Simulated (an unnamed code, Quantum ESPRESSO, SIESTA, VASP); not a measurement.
## One structure in several programs: CoO (R3m, 4 atoms in the cell)

Self-consistent single point, at a second geometry (lattice scaled by 0.98). First geometry:

```
CoO
1.0
    1.62689     0.93929     5.21199
   -1.62689     0.93929     5.21199
    0.00000    -1.87858     5.21199
Co O
2 2
Direct
  0.99949   0.99949   0.99949
  0.49950   0.49950   0.49950
  0.37550   0.37550   0.37550
  0.87553   0.87553   0.87553
```
Moments meant for the start (each program seeds them in its own way; μB, in the order of the atoms Co Co O O): 3.0 3.0 0.0 0.0.

Shared settings, as the unnamed code writes them: kpoints.mp_grid.grid = 8 8 8; scf.occupations.method = fermi_dirac; scf.occupations.width = 0.05 eV. Potentials and cutoffs stand in the table.

```
code                                                                                                                                 model  ΔF from the first geometry (meV/atom)  pressure (GPa)  largest force (eV/Å)  size of the net moment (μB/atom)       cutoff
----------------  ------------------------------------------------------------------------------------------------------------------------  -------------------------------------  --------------  --------------------  --------------------------------  -----------
VASP                                                                                          LDA (PZ), VASP's LDA PAW potentials (set 64)                                  -81.0          -22.03                 0.225                              1.11       400 eV
unnamed                                                                                                LDA (PW92), PAW files made with PBE                                  -86.2          -17.41                 0.015                              0.00      default
SIESTA            LDA PW92, numerical atomic orbitals DZP, PseudoDojo LDA standard norm-conserving potentials (rewritten from UPF to PSML)                                  -87.5          -17.41                     –                              1.28  grid 300 Ry
Quantum ESPRESSO                                                                       LDA (PZ), GBRV 1.5 ultrasoft (LDA) pseudopotentials                                  -67.8          -12.94                 0.242                              1.38        50 Ry
```

For VASP (by 4.5 GPa) the energy change implies a higher mean pressure, against the two pressures, than for the other programs: a sign of finite-basis (Pulay) stress.

A dash marks a value that a program does not give, or that is left out as unsure.

The programs did not all reach the same magnetic state. All were started ferromagnetic, but the unnamed code ended without a net moment: at the first geometry its two cobalt moments are antiparallel (about 2.0 μB each), while those of VASP and Quantum ESPRESSO are parallel. The unnamed code's energy change, pressure and forces are therefore not a like-for-like comparison with the others.

On the unnamed code's run: the magnetic order is the one reached from the typed start; others were not searched systematically. The program warned that a starting moment was not kept.

The spread over the programs that give each value: ΔF from the first geometry within 19.7 meV/atom; pressure within 9.09 GPa; largest force within 0.227 eV/Å; size of the net moment within 1.38 μB/atom.

SIESTA uses small atom-centred bases, whose incompleteness enters pressures, forces and empty levels differently from a plane-wave cutoff. The unnamed code's pressure is given at a fixed set of plane waves, as the other plane-wave codes print theirs; with its correction for the finite basis it is -16.82 GPa (the shift of 0.59 GPa shows how far the cutoff is from converged). The same LDA comes in different parametrisations, which differ slightly. In the force vectors, the unnamed code (by 0.233) lies more than 0.08 eV/Å from the median of the plane-wave programs.

VASP's run is marked for a possible Pulay error in its stress at this cutoff; no cutoff test was made.

In this cell cobalt is tetrahedrally coordinated by oxygen, so it is not the rock-salt phase that CoO normally takes. The starting cell comes from a database of computed structures (which also holds hypothetical and non-ambient phases and stackings), without a prior relaxation at this level. Its lattice was rescaled by a random factor within 2.5 % of one. For this run, on top of that: lattice scaled by 0.98.

Keys are those of the unnamed code.
